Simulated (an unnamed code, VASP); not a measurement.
# Cross-check of Ga2O3 (partly crystallised Ga2O3) between VASP and the unnamed code, part 2 of 3

Aim: how closely do two programs agree when they are given the same cell, functional and k mesh? Of the first pair: The structure shown is the start of the unnamed-code relaxation below; VASP solves that cell, so the two are compared at the walk's first step.

VASP 6.6.1 and the unnamed code.

So far. Step 3 (VASP: single point, PBEsol, start cell, pair 1): The run ends at a pressure of 0.57 GPa, with forces up to 0.35 eV/Å.

## Step 4: Side by side

Known differences besides the potentials themselves: fixed occupations in the unnamed code, narrow Gaussian smearing in VASP; the cutoff is 420 eV in the unnamed code and 520 eV in VASP (PREC = Accurate, projectors in real space); the unnamed code makes its cores anew for this functional, VASP keeps those of its PBE data sets. Total energies have different zeros and are not compared.

Forces on 10 of the 65 atoms, those with the largest forces and the largest differences (eV/Å; atoms numbered as in POSCAR):

| atom | unnamed code x, y, z | VASP x, y, z |
| --- | --- | --- |
| Ga7 | 0.008, -0.087, 0.087 | 0.025, -0.119, 0.108 |
| Ga15 | 0.064, -0.066, 0.035 | 0.057, -0.071, 0.074 |
| Ga20 | -0.144, 0.315, -0.076 | -0.151, 0.295, -0.100 |
| Ga22 | -0.002, -0.040, -0.049 | 0.023, -0.007, -0.042 |
| Ga23 | -0.242, 0.123, -0.137 | -0.246, 0.099, -0.159 |
| Ga25 | 0.206, -0.148, 0.155 | 0.213, -0.143, 0.171 |
| Ga26 | 0.213, -0.083, 0.177 | 0.223, -0.070, 0.191 |
| O28 | -0.018, -0.328, 0.012 | -0.018, -0.336, 0.008 |
| O30 | 0.235, -0.094, 0.059 | 0.228, -0.104, 0.044 |
| O51 | 0.084, 0.274, 0.102 | 0.056, 0.277, 0.101 |

The forces differ by 13 meV/Å r.m.s., which is 13.8 % of the r.m.s. force of 0.091 eV/Å (both taken over all components).

## Step 5: VASP: single point, PBEsol, pair 2

A single point takes one fixed geometry, so differences don't come from the geometry; what else differs is listed under the comparison. The cell compared in this pair holds 663.13 Å³, against 698.10 Å³ for the pair before.

INCAR reads:

```
SYSTEM = Ga2O3
PREC = Accurate
ENCUT = 520
EDIFF = 1E-06
NELM = 120
ISMEAR = 0
SIGMA = 0.01
LREAL = Auto
ALGO = Normal
GGA = PS
NBANDS = 336
LORBIT = 11
LWAVE = .FALSE.
LCHARG = .FALSE.
ISIF = 2
LASPH = .TRUE.
GGA_COMPAT = .FALSE.
EFERMI = MIDGAP
NCORE = 2
```

POSCAR reads:

```
Ga2O3
1.0
    8.7203500000      0.0000000000      0.0000000000
    0.0000000000      8.7203500000      0.0000000000
    0.0000000000      0.0000000000      8.7203500000
Ga O
26 39
Direct
    0.8617600000      0.9902300000      0.8621700000
    0.3654400000      0.1305500000      0.5211400000
    0.8627900000      0.6266300000      0.0013900000
    0.5928900000      0.4547100000      0.1135500000
    0.8143000000      0.6749100000      0.6631800000
    0.7678200000      0.0088600000      0.4691600000
    0.0877400000      0.9364500000      0.6023300000
    0.1681600000      0.8065600000      0.9185400000
    0.4621500000      0.4065700000      0.6791800000
    0.1644000000      0.2171000000      0.7744900000
    0.9762000000      0.8910100000      0.1942500000
    0.3015400000      0.4874600000      0.9476000000
    0.4226700000      0.5635300000      0.3972500000
    0.1058400000      0.5466400000      0.6047400000
    0.4985000000      0.8347400000      0.5765100000
    0.5372500000      0.7957100000      0.9281600000
    0.4623600000      0.1133000000      0.9120100000
    0.0200300000      0.3148600000      0.0538200000
    0.7284100000      0.1448400000      0.1597600000
    0.7569500000      0.3198000000      0.8294000000
    0.6967800000      0.7273400000      0.2878800000
    0.0481500000      0.1702400000      0.3570000000
    0.3524500000      0.9117600000      0.2581700000
    0.7566700000      0.3824400000      0.4549800000
    0.1209800000      0.5922300000      0.2387200000
    0.3294400000      0.2889100000      0.2259900000
    0.2619300000      0.1029100000      0.2973100000
    0.8168800000      0.5265500000      0.8187500000
    0.2305800000      0.4458900000      0.7387400000
    0.9675700000      0.2576600000      0.8490200000
    0.5029400000      0.6101100000      0.6118800000
    0.1001900000      0.3637600000      0.2601600000
    0.8035500000      0.3789500000      0.0832700000
    0.2898200000      0.9121400000      0.5275600000
    0.6460000000      0.6633600000      0.0704300000
    0.6369300000      0.5056200000      0.3323800000
    0.0429800000      0.7367800000      0.6988000000
    0.1484100000      0.9999200000      0.8212000000
    0.1305000000      0.1875600000      0.5581000000
    0.3453100000      0.6904700000      0.9022500000
    0.4777300000      0.9344800000      0.7656700000
    0.6964100000      0.1238300000      0.9320100000
    0.9101200000      0.6662300000      0.2319700000
    0.3920200000      0.3481700000      0.4507500000
    0.5537900000      0.0420200000      0.4613700000
    0.3634800000      0.5046500000      0.1705800000
    0.2113800000      0.6090900000      0.4327900000
    0.9115400000      0.5043900000      0.5301000000
    0.9738900000      0.1083000000      0.1242000000
    0.1842100000      0.8030500000      0.1648200000
    0.7272800000      0.8057700000      0.8154700000
    0.0834600000      0.5387600000      0.0109300000
    0.9544700000      0.8315300000      0.9845400000
    0.5224700000      0.4098400000      0.9040000000
    0.7472000000      0.9349800000      0.2198300000
    0.4806400000      0.7635000000      0.3369500000
    0.7329200000      0.7878400000      0.5008400000
    0.2519800000      0.2661300000      0.0017300000
    0.8232300000      0.2039200000      0.3651300000
    0.8754000000      0.0272100000      0.6553100000
    0.3849300000      0.2039000000      0.7285800000
    0.5352600000      0.2445300000      0.1695500000
    0.6630200000      0.3185000000      0.6343600000
    0.4461200000      0.9562900000      0.0637400000
    0.9977800000      0.9479200000      0.3987500000
```

KPOINTS reads:

```
Automatic mesh
0
Gamma
1 1 1
0 0 0
```

PAW data sets: Ga_d and O (PBE family, release 64).

The run is started by

```sh
$ mpirun -np 8 vasp_gam
```

Numbers of over 12 decimals in the logs are rounded to 6 here.

What it wrote:

```text
[banner, memory and clock lines left out]
running    8 mpi-ranks, on    1 nodes
[...]
[... a notice as in an earlier step ...]

 LDA part: xc-table for (Slater+PW92), standard interpolation
 POSCAR, INCAR and KPOINTS ok, starting setup
[...]
entering main loop
       N       E                     dE             d eps       ncg     rms          rms(c)
DAV:   1     0.161097611479E+05    0.16110E+05   -0.20185E+05   728   0.368E+03
DAV:   2     0.403101573821E+04   -0.12079E+05   -0.11235E+05   672   0.111E+03
DAV:   3     0.214585268639E+03   -0.38164E+04   -0.35975E+04   824   0.400E+02
DAV:   4    -0.383984907104E+03   -0.59857E+03   -0.58261E+03   704   0.163E+02
[...]
DAV:  18    -0.405171469657E+03   -0.24858E-05   -0.98802E-05   984   0.598E-02    0.743E-03
DAV:  19    -0.405171471220E+03   -0.15631E-05   -0.21380E-05   768   0.265E-02    0.453E-03
DAV:  20    -0.405171470613E+03    0.60725E-06   -0.33841E-06   536   0.274E-02
   1 F= -.40517147E+03 E0= -.40517147E+03  d E =0.000000E+00
```

Parts of OUTCAR (step 5):

```text
  Total       -9.0203124      0.5875904     -1.3480279     10.5439137      3.6773843    -11.1115303
  in kB      -21.7936720      1.4196572     -3.2569247     25.4747937      8.8848040    -26.8461931
  external PRESSURE =      -7.8769798 kB  Pullay stress =       0.0000000 kB

 POSITION                                       TOTAL-FORCE (eV/Angst)
 -----------------------------------------------------------------------------------
      7.51485      8.63515      7.51842        -0.775349     -0.622483     -0.874671
      3.18676      1.13844      4.54452        -0.338085     -0.223027     -0.502151
      7.52383      5.46443      0.01212        -0.065463     -0.291408      0.034961
      5.17021      3.96523      0.99020         0.070467     -0.804333     -0.210106
      7.10098      5.88545      5.78316         0.242952     -0.030546      0.619358
      6.69566      0.07726      4.09124        -0.018914     -0.227519      0.361885
      0.76512      8.16617      5.25253        -0.032497      0.159491      0.376054
      1.46641      7.03349      8.00999         0.090776      0.461631     -0.051721
      4.03011      3.54543      5.92269         0.376504      0.476715     -0.221987
      1.43363      1.89319      6.75382        -0.259787      0.176963     -0.130599
      8.51281      7.76992      1.69393        -0.265250      0.128390      0.106883
      2.62953      4.25082      8.26340        -0.235968     -0.399124      0.380472
      3.68583      4.91418      3.46416        -0.154083     -0.660353      0.807843
      0.92296      4.76689      5.27354        -0.052144      0.598415     -0.320647
[...]
-----------------------------------------------------------------------------------
    total drift:                               -0.014643     -0.001249     -0.009566

  FREE ENERGIE OF THE ION-ELECTRON SYSTEM (eV)
  ---------------------------------------------------
  free  energy   TOTEN  =      -405.1714706125 eV

  energy  without entropy=     -405.1714706125  energy(sigma->0) =     -405.17147061

[... 1 part as in an earlier step ...]

[... 2 further parts left out ...]
[key lines of the parts left out:]
E-fermi :   5.5953
```

The run ends at a pressure of -0.79 GPa, with forces up to 1.3 eV/Å.

## Step 6: unnamed code: single point, PBEsol, pair 2

The same cell, functional and mesh now go to the unnamed code, which takes its cutoff from its data sets.

The cell is taken from a series of runs on this material, whose earlier steps may have relaxed, scaled, displaced or heated it; both programs get it as it stands.

input.yaml reads:

```yaml
crystal:
  lattice:
    - [8.72035, 0.0, 0.0]
    - [0.0, 8.72035, 0.0]
    - [0.0, 0.0, 8.72035]
  atoms:
    - { symbol: Ga, position: [0.86176, 0.99023, 0.86217] }
    - { symbol: Ga, position: [0.36544, 0.13055, 0.52114] }
    - { symbol: Ga, position: [0.86279, 0.62663, 0.00139] }
    - { symbol: Ga, position: [0.59289, 0.45471, 0.11355] }
    - { symbol: Ga, position: [0.8143, 0.67491, 0.66318] }
    - { symbol: Ga, position: [0.76782, 0.00886, 0.46916] }
    - { symbol: Ga, position: [0.08774, 0.93645, 0.60233] }
    - { symbol: Ga, position: [0.16816, 0.80656, 0.91854] }
    - { symbol: Ga, position: [0.46215, 0.40657, 0.67918] }
    - { symbol: Ga, position: [0.1644, 0.2171, 0.77449] }
    - { symbol: Ga, position: [0.9762, 0.89101, 0.19425] }
    - { symbol: Ga, position: [0.30154, 0.48746, 0.9476] }
    - { symbol: Ga, position: [0.42267, 0.56353, 0.39725] }
    - { symbol: Ga, position: [0.10584, 0.54664, 0.60474] }
    - { symbol: Ga, position: [0.4985, 0.83474, 0.57651] }
    - { symbol: Ga, position: [0.53725, 0.79571, 0.92816] }
    - { symbol: Ga, position: [0.46236, 0.1133, 0.91201] }
    - { symbol: Ga, position: [0.02003, 0.31486, 0.05382] }
    - { symbol: Ga, position: [0.72841, 0.14484, 0.15976] }
    - { symbol: Ga, position: [0.75695, 0.3198, 0.8294] }
    - { symbol: Ga, position: [0.69678, 0.72734, 0.28788] }
    - { symbol: Ga, position: [0.04815, 0.17024, 0.357] }
    - { symbol: Ga, position: [0.35245, 0.91176, 0.25817] }
    - { symbol: Ga, position: [0.75667, 0.38244, 0.45498] }
    - { symbol: Ga, position: [0.12098, 0.59223, 0.23872] }
    - { symbol: Ga, position: [0.32944, 0.28891, 0.22599] }
    - { symbol: O, position: [0.26193, 0.10291, 0.29731] }
    - { symbol: O, position: [0.81688, 0.52655, 0.81875] }
    - { symbol: O, position: [0.23058, 0.44589, 0.73874] }
    - { symbol: O, position: [0.96757, 0.25766, 0.84902] }
    - { symbol: O, position: [0.50294, 0.61011, 0.61188] }
    - { symbol: O, position: [0.10019, 0.36376, 0.26016] }
    - { symbol: O, position: [0.80355, 0.37895, 0.08327] }
    - { symbol: O, position: [0.28982, 0.91214, 0.52756] }
    - { symbol: O, position: [0.646, 0.66336, 0.07043] }
    - { symbol: O, position: [0.63693, 0.50562, 0.33238] }
    - { symbol: O, position: [0.04298, 0.73678, 0.6988] }
    - { symbol: O, position: [0.14841, 0.99992, 0.8212] }
    - { symbol: O, position: [0.1305, 0.18756, 0.5581] }
    - { symbol: O, position: [0.34531, 0.69047, 0.90225] }
    - { symbol: O, position: [0.47773, 0.93448, 0.76567] }
    - { symbol: O, position: [0.69641, 0.12383, 0.93201] }
    - { symbol: O, position: [0.91012, 0.66623, 0.23197] }
    - { symbol: O, position: [0.39202, 0.34817, 0.45075] }
    - { symbol: O, position: [0.55379, 0.04202, 0.46137] }
    - { symbol: O, position: [0.36348, 0.50465, 0.17058] }
    - { symbol: O, position: [0.21138, 0.60909, 0.43279] }
    - { symbol: O, position: [0.91154, 0.50439, 0.5301] }
    - { symbol: O, position: [0.97389, 0.1083, 0.1242] }
    - { symbol: O, position: [0.18421, 0.80305, 0.16482] }
    - { symbol: O, position: [0.72728, 0.80577, 0.81547] }
    - { symbol: O, position: [0.08346, 0.53876, 0.01093] }
    - { symbol: O, position: [0.95447, 0.83153, 0.98454] }
    - { symbol: O, position: [0.52247, 0.40984, 0.904] }
    - { symbol: O, position: [0.7472, 0.93498, 0.21983] }
    - { symbol: O, position: [0.48064, 0.7635, 0.33695] }
    - { symbol: O, position: [0.73292, 0.78784, 0.50084] }
    - { symbol: O, position: [0.25198, 0.26613, 0.00173] }
    - { symbol: O, position: [0.82323, 0.20392, 0.36513] }
    - { symbol: O, position: [0.8754, 0.02721, 0.65531] }
    - { symbol: O, position: [0.38493, 0.2039, 0.72858] }
    - { symbol: O, position: [0.53526, 0.24453, 0.16955] }
    - { symbol: O, position: [0.66302, 0.3185, 0.63436] }
    - { symbol: O, position: [0.44612, 0.95629, 0.06374] }
    - { symbol: O, position: [0.99778, 0.94792, 0.39875] }
kpoints:
  mp_grid: { grid: [1, 1, 1] }
hamiltonian:
  xc: pbesol
  pseudopotentials: { kind: paw, paw: { folder: soft_1 }, xc_functional: pbe }
scf:
  occupations: { method: fixed }
output:
  forces: true
```

The run is started by

```sh
$ dft run input.yaml --threads 4 --pin off --max-ram 8192MiB --backend cpu --events-out ev --progress --plain --runs-dir out
```

What it wrote:

```text
[...]
Crystal: 65 atoms, lattice volume = 663.135 Å³
Basis set: ecut = 420 eV, 13037 PW (Γ), exchange–correlation on 120×120×120 points (8 copies of the dense FFT grid, shifted against one another)
Bands: 351, of which v1, the nominal top of the filled ones, is band 286 counted from 1 (285 counted from 0)
Symmetry: 1 space group operations
[...]
k-points: 1
[...]
atom   5  Ga     0.26537692    -0.03675139     0.61824510
  atom   6  Ga    -0.00239908    -0.24452065     0.33231028
  atom   7  Ga    -0.03401984     0.18167386     0.39002292
  atom   8  Ga     0.06777070     0.45739639    -0.03422274
[...]
atom  62  O      0.51288547     0.12210679    -0.35900363
  atom  63  O     -0.28948165     0.00465604     0.36768333
  atom  64  O      0.29844887    -0.07375298    -0.41195078
  atom  65  O     -0.34355110     0.92557557     0.42411054
  max |Σ_I F_I| component: 2.23e-5 eV/Å
[key lines of the parts left out:]
SCF converged after 13 iterations
Free energy (F): -119212.042357 eV
Fermi energy:    9.471437 eV
```

Elapsed: 8 s, on 4 threads of Arm Neoverse V2, shared host; peak memory 0.91 GiB.

## Step 7: Side by side

Compared:

| quantity | unnamed code | VASP | difference |
| --- | --- | --- | --- |
| gap on the k mesh (eV) | 1.009 | 0.987 | +0.022 |

Forces on 10 of the 65 atoms, those with the largest forces and the largest differences (eV/Å; atoms numbered as in POSCAR):

| atom | unnamed code x, y, z | VASP x, y, z |
| --- | --- | --- |
| Ga1 | -0.785, -0.636, -0.867 | -0.775, -0.622, -0.875 |
| Ga6 | -0.002, -0.245, 0.332 | -0.019, -0.228, 0.362 |
| Ga13 | -0.137, -0.675, 0.799 | -0.154, -0.660, 0.808 |
| Ga15 | -0.331, 0.455, 0.254 | -0.335, 0.442, 0.294 |
| Ga16 | -0.286, 0.544, -0.738 | -0.282, 0.529, -0.735 |
| Ga17 | 0.252, -0.860, -0.181 | 0.244, -0.858, -0.180 |
| Ga26 | 0.041, 0.609, -0.261 | 0.055, 0.571, -0.252 |
| O31 | -0.389, 0.093, -0.863 | -0.373, 0.104, -0.845 |
| O41 | 0.083, -0.285, 0.983 | 0.078, -0.270, 0.956 |
| O65 | -0.344, 0.926, 0.424 | -0.341, 0.899, 0.422 |

The forces differ by 13 meV/Å r.m.s., which is 3.6 % of the r.m.s. force of 0.370 eV/Å (both taken over all components). A gap on the mesh is an upper bound, since the band edges may lie between its points.

## Step 8: unnamed code: relaxation, PBEsol

The two programs are compared at the cell with which this relaxation starts, whose forces are those of its first step. The cell compared in this pair holds 691.19 Å³, against 663.13 Å³ for the pair before.

The structure compared here is the start of the unnamed-code relaxation; VASP solves that cell, so the two are compared at the walk's first step.

input.yaml reads:

```yaml
crystal:
  lattice:
    - [8.66985, 0.1133, -0.13889]
    - [0.11217, 8.98193, 0.10646]
    - [-0.1375, 0.10646, 8.8809]
  atoms:
    - { symbol: Ga, position: [0.83301, 0.95786, 0.839] }
    - { symbol: Ga, position: [0.37295, 0.1532, 0.50938] }
    - { symbol: Ga, position: [0.87468, 0.65764, 0.98419] }
    - { symbol: Ga, position: [0.59456, 0.45109, 0.11642] }
    - { symbol: Ga, position: [0.84177, 0.67827, 0.64687] }
    - { symbol: Ga, position: [0.76332, 0.00855, 0.46737] }
    - { symbol: Ga, position: [0.09558, 0.94432, 0.61143] }
    - { symbol: Ga, position: [0.21399, 0.88129, 0.96823] }
    - { symbol: Ga, position: [0.4596, 0.41687, 0.68798] }
    - { symbol: Ga, position: [0.1757, 0.22414, 0.7761] }
    - { symbol: Ga, position: [0.96187, 0.90261, 0.2007] }
    - { symbol: Ga, position: [0.27332, 0.50879, 0.98176] }
    - { symbol: Ga, position: [0.4171, 0.54361, 0.38074] }
    - { symbol: Ga, position: [0.12945, 0.56529, 0.60158] }
    - { symbol: Ga, position: [0.49948, 0.82244, 0.56209] }
    - { symbol: Ga, position: [0.53066, 0.69907, 0.88494] }
    - { symbol: Ga, position: [0.49224, 0.04994, 0.85436] }
    - { symbol: Ga, position: [0.01833, 0.31063, 0.06182] }
    - { symbol: Ga, position: [0.73915, 0.14038, 0.13248] }
    - { symbol: Ga, position: [0.799, 0.35197, 0.82926] }
    - { symbol: Ga, position: [0.68423, 0.7327, 0.28226] }
    - { symbol: Ga, position: [0.03395, 0.17557, 0.37471] }
    - { symbol: Ga, position: [0.30221, 0.89425, 0.31721] }
    - { symbol: Ga, position: [0.75712, 0.39068, 0.47402] }
    - { symbol: Ga, position: [0.05151, 0.55473, 0.27681] }
    - { symbol: Ga, position: [0.36395, 0.1856, 0.13479] }
    - { symbol: O, position: [0.28366, 0.109, 0.30728] }
    - { symbol: O, position: [0.88011, 0.53818, 0.81085] }
    - { symbol: O, position: [0.22843, 0.44442, 0.74467] }
    - { symbol: O, position: [0.98012, 0.24615, 0.8582] }
    - { symbol: O, position: [0.46992, 0.61315, 0.59288] }
    - { symbol: O, position: [0.06223, 0.35048, 0.2695] }
    - { symbol: O, position: [0.78609, 0.35862, 0.04521] }
    - { symbol: O, position: [0.29048, 0.90418, 0.52362] }
    - { symbol: O, position: [0.65977, 0.66059, 0.06786] }
    - { symbol: O, position: [0.64776, 0.51254, 0.33089] }
    - { symbol: O, position: [0.0452, 0.74401, 0.66211] }
    - { symbol: O, position: [0.16526, 0.00665, 0.80662] }
    - { symbol: O, position: [0.151, 0.17621, 0.56219] }
    - { symbol: O, position: [0.31541, 0.70449, 0.93063] }
    - { symbol: O, position: [0.47959, 0.8705, 0.76727] }
    - { symbol: O, position: [0.69344, 0.08978, 0.92191] }
    - { symbol: O, position: [0.89812, 0.69646, 0.23246] }
    - { symbol: O, position: [0.41759, 0.35416, 0.48498] }
    - { symbol: O, position: [0.553, 0.02912, 0.50792] }
    - { symbol: O, position: [0.38771, 0.48943, 0.17174] }
    - { symbol: O, position: [0.20527, 0.60364, 0.41082] }
    - { symbol: O, position: [0.92591, 0.51533, 0.51298] }
    - { symbol: O, position: [0.95738, 0.11718, 0.1454] }
    - { symbol: O, position: [0.16889, 0.84239, 0.17188] }
    - { symbol: O, position: [0.73928, 0.77094, 0.81264] }
    - { symbol: O, position: [0.06304, 0.5367, 0.05486] }
    - { symbol: O, position: [0.95988, 0.8549, 0.98096] }
    - { symbol: O, position: [0.50646, 0.48345, 0.89195] }
    - { symbol: O, position: [0.73853, 0.94824, 0.242] }
    - { symbol: O, position: [0.47114, 0.7632, 0.329] }
    - { symbol: O, position: [0.72216, 0.78505, 0.49805] }
    - { symbol: O, position: [0.23479, 0.29085, 0.99891] }
    - { symbol: O, position: [0.81412, 0.20974, 0.39716] }
    - { symbol: O, position: [0.88265, 0.01483, 0.65203] }
    - { symbol: O, position: [0.40031, 0.20081, 0.73823] }
    - { symbol: O, position: [0.5593, 0.24309, 0.16751] }
    - { symbol: O, position: [0.67424, 0.34915, 0.66149] }
    - { symbol: O, position: [0.38871, 0.00753, 0.02978] }
    - { symbol: O, position: [0.00031, 0.96727, 0.40425] }
kpoints:
  mp_grid: { grid: [1, 1, 1] }
hamiltonian:
  xc: pbesol
  pseudopotentials: { kind: paw, paw: { folder: soft_1 }, xc_functional: pbe }
scf:
  occupations: { method: fixed }
output:
  forces: true
  eigenvalues: true
  stress: true
relax:
  f_tol: 0.05
  max_steps: 70
```

What it wrote:

```text
[...]
Crystal: 65 atoms, lattice volume = 691.187 Å³
Basis set: ecut = 420 eV, 13495 PW (Γ), exchange–correlation on 120×128×120 points (8 copies of the dense FFT grid, shifted against one another)
Bands: 351, of which v1, the nominal top of the filled ones, is band 286 counted from 1 (285 counted from 0)
Symmetry: 1 space group operations
[...]
k-points: 1
[...]
- { symbol: O, position: [0.227918, 0.444214, 0.744870] }
    - { symbol: O, position: [0.978875, 0.244869, 0.858701] }
    - { symbol: O, position: [0.472249, 0.613366, 0.595030] }
    - { symbol: O, position: [0.063303, 0.351686, 0.269019] }
    - { symbol: O, position: [0.786193, 0.357979, 0.046688] }
    - { symbol: O, position: [0.289848, 0.902567, 0.523755] }
[...]
- { symbol: O, position: [0.558014, 0.243753, 0.170007] }
    - { symbol: O, position: [0.673802, 0.345561, 0.660176] }
    - { symbol: O, position: [0.388280, 0.00638785, 0.030966] }
    - { symbol: O, position: [-0.000723503, 0.966374, 0.404669] }
```

It took 34 s on 4 threads of Arm Neoverse V2, shared host; peak memory 1 GiB.

(Continued in part 3 of 3.)

[Lines on the potential files, build, host, timing and source positions are cut from VASP's logs without a mark.]

[Logs are printed without paths, hosts, clocks, repeated set-up lines and the standing remarks that a program may print on its own settings, such as how far it seeks lower states.]

[Hosts, paths, dates, database ids (printed as entryN), source tags and the programs' standing remarks are cut or masked in the printed files.]

[VASP runs that did not converge can be left out without a line of their own.]
